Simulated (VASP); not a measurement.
All values below come from PBE GGA, VASP's PBE PAW potentials (set 64) (plane waves; VASP).

VASP ran on this input.

**INCAR**
```
# general
SYSTEM  = CdI2
PREC    = Accurate
ENCUT   = 210   # plane-wave cut-off (eV)
LREAL   = Auto
LASPH   = .True.   # aspherical one-centre terms

# electronic loop
EDIFF   = 1E-6   # SCF stop (eV)
NELM    = 100
ALGO    = Normal   # blocked Davidson
LMAXMIX = 4

# smearing
ISMEAR  = 0
SIGMA   = 0.02

# functional
GGA     = PE

# ions
ISIF    = 2

# output
LWAVE   = .False.
LCHARG  = .False.
```

File KPOINTS:
```
Automatic mesh
0
Gamma
8 8 8
0 0 0
```

POSCAR:
```
CdI2
4.225010
  1.0000000000   0.0000000000   0.0000000000
 -0.5000000000   0.8660254059   0.0000000000
  0.0000000000   0.0000000000   8.4797901070
Cd I
5 10
Cartesian
  0.5000005000   0.2886748466   6.7851040541
 -0.0000005000   0.5773505592   1.6946860529
  0.0000000000   0.0000000000   3.3924248302
  0.0000000000   0.0000000000   5.0873652768
  0.0000000000   0.0000000000   0.0000000000
  0.5000005000   0.2886748466   8.0785264391
 -0.0000005000   0.5773505592   0.4012636679
  0.5000005000   0.2886748466   1.2936767787
 -0.0000005000   0.5773505592   7.1861133283
 -0.0000005000   0.5773505592   3.7930949128
  0.5000005000   0.2886748466   4.6866951942
  0.5000005000   0.2886748466   2.9906523749
 -0.0000005000   0.5773505592   5.4891377321
  0.0000000000   0.0000000000   6.3835859926
  0.0000000000   0.0000000000   2.0962041145
```

POTCAR, in this order: Cd I (PBE.64 set). Program: vasp_std.

Question: What will the output report for the number of irreducible k-points (NKPTS), largest plane-wave count, number of space-group operations, FFT grid (NGX, NGY, NGZ)?

Answer: 
* **number of irreducible k-points (NKPTS)**: 65
* **largest plane-wave count**: 3888
* **number of space-group operations**: 12
* **FFT grid (NGX, NGY, NGZ)**: 20 × 20 × 180

The structure comes from a computed database's CdI2 entry; how it stands against other phases isn't given here. The cell was not relaxed at this level. The run is one of a series of settings (ENCUT = 210, KPOINTS 8×8×8 Γ-centred mesh against the base run), some of them coarse on purpose.
